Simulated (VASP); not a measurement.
# Hf2Hg (Fd-3m) in VASP: single point with HSE06

Aim: the single point of Hf2Hg with HSE06.

Program: VASP 6.6.1. These are calculated values, not measurements. Logs are shortened: lines on timing, memory, paths and dates and some standing lists are left out, and cuts for length are marked.

## 1. The cell of the first run

The structure is cubic, space group Fd-3m (No. 227). The conventional cell has a = 8.190 Å, b = 8.190 Å, c = 8.190 Å, α = 90.00°, β = 90.00°, γ = 90.00°. Within 4.5 Å of Hg (site symmetry -43m) lie 12 Hf at 3.40 Å and 4 Hg at 3.55 Å. Within 3.8 Å of Hf (site symmetry -3m) lie 6 Hf at 2.90 Å and 6 Hg at 3.40 Å.

## 2. Single point, HSE06

The input, POSCAR:

```
Hf2Hg
1.0
    0.0000000000      4.0949010000      4.0949010000
    4.0949010000      0.0000000000      4.0949010000
    4.0949010000      4.0949010000      0.0000000000
Hg Hf
2 4
Direct
    0.0000000000      0.0000000000      0.0000000000
    0.2500000000      0.2500000000      0.2500000000
    0.6250000000      0.6250000000      0.6250000000
    0.1250000000      0.6250000000      0.6250000000
    0.6250000000      0.6250000000      0.1250000000
    0.6250000000      0.1250000000      0.6250000000
```

The input, INCAR.step1:

```
ALGO = Normal
EDIFF = 1E-5
ENCUT = 400
GGA = PE
GGA_COMPAT = F
ISIF = 2
ISMEAR = -1
LASPH = T
LCHARG = F
LREAL = F
LWAVE = T
NBANDS = 41
NELM = 120
PREC = Accurate
SIGMA = 0.1
```

The input, INCAR.step2:

```
ALGO = Normal
EDIFF = 1E-6
ENCUT = 400
GGA = PE
GGA_COMPAT = F
HFSCREEN = 0.2079
ISIF = 2
ISMEAR = -1
ISTART = 1
LASPH = T
LCHARG = F
LHFCALC = T
LREAL = F
LWAVE = F
NBANDS = 41
NELM = 120
PREC = Accurate
PRECFOCK = Normal
SIGMA = 0.1
```

The input, KPOINTS:

```
k-points
0
Gamma
  2 2 2
```

Potentials or basis: VASP PAW PBE potentials, release 64 (Hg, Hf_pv).

The run is started by

```console
> cat potpaw_PBE.64/Hg/POTCAR potpaw_PBE.64/Hf_pv/POTCAR > POTCAR
> cp INCAR.step1 INCAR
> mpirun -np 1 vasp_std > vasp.out
> cp INCAR.step2 INCAR
> mpirun -np 1 vasp_std > vasp.out
```

OUTCAR:

```text
EDIFF = 1E-6
   ENCUT = 400
   GGA = PE
   HFSCREEN = 0.2079
   ISIF = 2
   ISMEAR = -1
   ISTART = 1
   LASPH = T
   LHFCALC = T
   LREAL = F
   NELM = 120
   PREC = Accurate
   PRECFOCK = Normal

 ion  position               nearest neighbor table
   1  0.000  0.000  0.000-   6 3.40   4 3.40   3 3.40   5 3.40   5 3.40   5 3.40   3 3.40   4 3.40
                             6 3.40   4 3.40   3 3.40   6 3.40   2 3.55   2 3.55   2 3.55   2 3.55
   2  0.250  0.250  0.250-   5 3.40   3 3.40   4 3.40   6 3.40   4 3.40   6 3.40   3 3.40   6 3.40
                             5 3.40   3 3.40   5 3.40   4 3.40   1 3.55   1 3.55   1 3.55   1 3.55
   3  0.625  0.625  0.625-   4 2.90   5 2.90   6 2.90   5 2.90   6 2.90   4 2.90   1 3.40   2 3.40
                             1 3.40   2 3.40   1 3.40   2 3.40
   4  0.125  0.625  0.625-   3 2.90   5 2.90   6 2.90   3 2.90   5 2.90   6 2.90   2 3.40   1 3.40
                             2 3.40   1 3.40   1 3.40   2 3.40
   5  0.625  0.625  0.125-   3 2.90   3 2.90   4 2.90   6 2.90   6 2.90   4 2.90   1 3.40   2 3.40
                             1 3.40   2 3.40   1 3.40   2 3.40
   6  0.625  0.125  0.625-   3 2.90   5 2.90   3 2.90   4 2.90   5 2.90   4 2.90   1 3.40   2 3.40
                             2 3.40   1 3.40   1 3.40   2 3.40

  LATTYP: Found a face centered cubic cell.
 ALAT       =     8.1898020000

  Lattice vectors:

 A1 = (   0.0000000000,   4.0949010000,   4.0949010000)
 A2 = (   4.0949010000,   0.0000000000,   4.0949010000)
 A3 = (   4.0949010000,   4.0949010000,   0.0000000000)

Analysis of symmetry for initial positions (statically):
=====================================================================
 Subroutine PRICEL returns:
 Original cell was already a primitive cell.

 Routine SETGRP: Setting up the symmetry group for a
 face centered cubic supercell.

 Subroutine GETGRP returns: Found 48 space group operations
 (whereof 24 operations were pure point group operations)
 out of a pool of 48 trial point group operations.

The static configuration has the point symmetry T_d .
 The point group associated with its full space group is O_h .

Analysis of symmetry for dynamics (positions and initial velocities):
=====================================================================
 Subroutine PRICEL returns:
 Original cell was already a primitive cell.

 Routine SETGRP: Setting up the symmetry group for a
 face centered cubic supercell.

 Subroutine GETGRP returns: Found 48 space group operations
 (whereof 24 operations were pure point group operations)
 out of a pool of 48 trial point group operations.

The dynamic configuration has the point symmetry T_d .
 The point group associated with its full space group is O_h .

 Subroutine INISYM returns: Found 48 space group operations
 (whereof 24 operations are pure point group operations),
 and found     1 'primitive' translations

----------------------------------------------------------------------------------------

                                     Primitive cell

  volume of cell :     137.3284

  direct lattice vectors                    reciprocal lattice vectors
     0.000000000  4.094901000  4.094901000    -0.122103074  0.122103074  0.122103074
     4.094901000  0.000000000  4.094901000     0.122103074 -0.122103074  0.122103074
     4.094901000  4.094901000  0.000000000     0.122103074  0.122103074 -0.122103074

  length of vectors
     5.791064531  5.791064531  5.791064531     0.211488728  0.211488728  0.211488728

  position of ions in fractional coordinates (direct lattice)
     0.000000000  0.000000000  0.000000000
     0.250000000  0.250000000  0.250000000
     0.625000000  0.625000000  0.625000000
     0.125000000  0.625000000  0.625000000
     0.625000000  0.625000000  0.125000000
     0.625000000  0.125000000  0.625000000

  ion indices of the primitive-cell ions
   primitive index   ion index
                 1           1
                 2           2
                 3           3
                 4           4
                 5           5
                 6           6

----------------------------------------------------------------------------------------

 KPOINTS: k-points

Automatic generation of k-mesh.
 Grid dimensions read from file:
 generate k-points for:    2    2    2

 Generating k-lattice:

  Cartesian coordinates                     Fractional coordinates (reciprocal lattice)
    -0.061051537  0.061051537  0.061051537     0.500000000  0.000000000  0.000000000
     0.061051537 -0.061051537  0.061051537     0.000000000  0.500000000  0.000000000
     0.061051537  0.061051537 -0.061051537     0.000000000  0.000000000  0.500000000

  Length of vectors
     0.105744364  0.105744364  0.105744364

  Shift w.r.t. Gamma in fractional coordinates (k-lattice)
     0.000000000  0.000000000  0.000000000

 Subroutine IBZKPT returns following result:
 ===========================================

 Found      3 irreducible k-points:

 Following reciprocal coordinates:
            Coordinates               Weight
  0.000000  0.000000  0.000000      1.000000
  0.500000  0.000000  0.000000      4.000000
  0.500000  0.500000  0.000000      3.000000
   k-points           NKPTS =      3   k-points in BZ     NKDIM =      8   number of bands    NBANDS=     41
   number of dos      NEDOS =    301   number of ions     NIONS =      6
   total plane-waves  NPLWV =  64000
   dimension x,y,z NGX =    40 NGY =   40 NGZ =   40
   dimension x,y,z NGXF=    80 NGYF=   80 NGZF=   80
   ions per type =               2   4
   NGX,Y,Z   is equivalent  to a cutoff of  11.48, 11.48, 11.48 a.u.
   NGXF,Y,Z  is equivalent  to a cutoff of  22.97, 22.97, 22.97 a.u.
 SYSTEM =  unknown system
   PREC   = accura    normal or accurate (medium, high low for compatibility)
   ISTART =      1    job   : 0-new  1-cont  2-samecut
   ICHARG =      0    charge: 1-file 2-atom 10-const
   ISPIN  =      1    spin polarized calculation?
   LNONCOLLINEAR =      F non collinear calculations
   LSORBIT =      F    spin-orbit coupling
   LASPH  =      T    aspherical Exc in radial PAW
   ENCUT  =  400.0 eV  29.40 Ry    5.42 a.u.   9.44  9.44  9.44*2*pi/ulx,y,z
   NELM   =    120;   NELMIN=  2; NELMDL=  0     # of ELM steps
   EDIFF  = 0.1E-05   stopping-criterion for ELM
   LREAL  =      F    real-space projection
   EDIFFG = 0.1E-04   stopping-criterion for IOM
   NSW    =      0    number of steps for IOM
   IBRION =     -1    ionic relax: 0-MD 1-quasi-New 2-CG
   NFREE  =      0    steps in history (QN), initial steepest desc. (CG)
   ISIF   =      2    stress and relaxation
   ISYM   =      3    0-nonsym 1-usesym 2-fastsym
   POTIM  = 0.5000    time-step for ionic-motion
   TEBEG  =    0.0;   TEEND  =   0.0 temperature during run
   PSTRESS=    0.0 pullay stress
   NELECT =      64.0000    total number of electrons
   NUPDOWN=      -1.0000    fix difference up-down
   EMIN   =  10.00;   EMAX   =-10.00  energy-range for DOS
   EFERMI =   0.00;   METHOD = LEGACY
   ISMEAR =    -1;   SIGMA  =   0.10  broadening in eV -4-tet -1-fermi 0-gaus
   EFERMI_NEDOS =   21; number of points for ismear=-14 and -15
   IALGO  =     38    algorithm
   IMIX   =      1    mixing-type and parameters
     AMIX     =   0.40;   BMIX     =  1.00
     AMIX_MAG =   1.60;   BMIX_MAG =  1.00
  volume/ion in A,a.u.               =      22.89       154.46
  Fermi-wavevector in a.u.,A,eV,Ry     =   1.269253  2.398540 21.919017  1.611002
  Thomas-Fermi vector in A             =   2.402304
   LORBIT       =      0    0 simple, 1 ext, 2 COOP (PROOUT), +10 PAW based schemes
   GGA     = PE    functional components
   LHFCALC =     T    Hartree Fock is set to
   PRECFOCK=normal    Normal, Fast or Accurate (Low or Medium for compatibility)
   ENCUT4O =  -1.0   cutoff for four orbital integrals eV
   NKREDX  =     1    reduce k-point grid by
   NKREDY  =     1    reduce k-point grid by
   NKREDZ  =     1    reduce k-point grid by
   AEXX    =    0.2500 exact exchange contribution
   HFSCREEN=    0.2079 screening length (either q_TF or 0.3 A-1)
   HFSCREENC=   0.2079 screening length for correlation (either q_TF or 0.3 A-1)
   ENCUTFOCK=  -1.0 apply spherical cutoff to Coloumb kernel
   IVDW    =     0    specifies the selected vdW correction
   LEPSILON=     F    determine dielectric tensor
   LRPA    =     F    only Hartree local field effects (RPA)
 non-spin polarized calculation
  energy-cutoff  :      400.00
  volume of cell :      137.33
 maximum number of plane-waves:      2498
 NGX is ok and might be reduce to    40
  NGX = 30; NGY = 30; NGZ = 30

 number of electron      63.9999980 magnetization

 Free energy of the ion-electron system (eV)
  ---------------------------------------------------
  ext. energy  EPLUGINS =         0.00000000
  ---------------------------------------------------
  free energy    TOTEN  =       -42.41636048 eV

  energy without entropy =      -42.16005446  energy(sigma->0) =      -42.28820747

 E-fermi :   3.7308     XC(G=0):  -9.1414

 val. band max:        3.7026374860   @ k =   0.0000   0.0000   0.0000
 cond. band min:       4.2738566523   @ k =   0.5000   0.5000   0.0000
 fundamental gap:      0.5712191663
 Fermi energy:         3.7307898057

 k-point     1 :       0.0000    0.0000    0.0000
  band No.  band energies     occupation
      1     -30.0165      2.00000
      2     -29.4670      2.00000
      3     -29.4670      2.00000
      4     -29.4670      2.00000
      5     -29.2847      2.00000
      6     -29.2847      2.00000
[... 33 lines left out ...]
     40       8.6584      0.00000
     41       8.6679      0.00000

 k-point     2 :       0.5000    0.0000    0.0000
  band No.  band energies     occupation
      1     -29.7590      2.00000
      2     -29.3792      2.00000
      3     -29.3792      2.00000
      4     -29.1979      2.00000
      5     -29.0811      2.00000
      6     -29.0811      2.00000
[... 33 lines left out ...]
     40       7.5745      0.00000
     41       8.2956      0.00000

 k-point     3 :       0.5000    0.5000    0.0000
  band No.  band energies     occupation
      1     -29.5064      2.00000
      2     -29.5064      2.00000
      3     -29.1479      2.00000
      4     -29.1479      2.00000
      5     -29.0997      2.00000
      6     -29.0997      2.00000
[... 33 lines left out ...]
     40       6.3392      0.00000
     41       7.9021      0.00000

------------------------ aborting loop because EDIFF is reached ----------------------------------------

  FORCE on cell =-STRESS in cart. coord.  units (eV):
  Direction    XX          YY          ZZ          XY          YZ          ZX
  --------------------------------------------------------------------------------------
  -------------------------------------------------------------------------------------
  Total        0.7223012      0.7223012      0.7223012      0.0000000      0.0000000      0.0000000
  in kB        8.4269170      8.4269170      8.4269170      0.0000000      0.0000000      0.0000000
  external PRESSURE =       8.4269170 kB  Pullay stress =       0.0000000 kB

 VOLUME and BASIS-vectors are now :
 -----------------------------------------------------------------------------
  energy-cutoff  :      400.00
  volume of cell :      137.33
      direct lattice vectors                 reciprocal lattice vectors
     0.000000000  4.094901000  4.094901000    -0.122103074  0.122103074  0.122103074
     4.094901000  0.000000000  4.094901000     0.122103074 -0.122103074  0.122103074
     4.094901000  4.094901000  0.000000000     0.122103074  0.122103074 -0.122103074

 POSITION                                       TOTAL-FORCE (eV/Angst)
 -----------------------------------------------------------------------------------
      0.00000      0.00000      0.00000         0.000000      0.000000      0.000000
      2.04745      2.04745      2.04745        -0.000000     -0.000000     -0.000000
      5.11863      5.11863      5.11863        -0.000000      0.000000     -0.000000
      5.11863      3.07118      3.07118         0.000000      0.000000      0.000000
      3.07118      3.07118      5.11863         0.000000     -0.000000      0.000000
      3.07118      5.11863      3.07118        -0.000000     -0.000000     -0.000000
 -----------------------------------------------------------------------------------
    total drift:                               -0.000000     -0.000001      0.000000

  FREE ENERGIE OF THE ION-ELECTRON SYSTEM (eV)
  ---------------------------------------------------
  free  energy   TOTEN  =       -42.4163604849 eV

  energy  without entropy=      -42.1600544569  energy(sigma->0) =      -42.28820747
```

It took 14 min on 1 thread of Intel Xeon 8481C, shared host; peak memory 0.37 GiB.

Results:

```
Free energy            : -42.4164 eV
Pressure               : 0.8 GPa
Band gap on the k mesh : zero (bands 32 and 33 overlap by 0.01 eV)
```

Caveat: the k points lie up to 0.66 Å⁻¹ apart; the PAW data sets were made with another functional, which shifts forces and pressure a little; spin-orbit coupling is left out, which moves the levels of the heavy elements.

The gap in the log of VASP goes by the Fermi energy; the results here count the filled bands.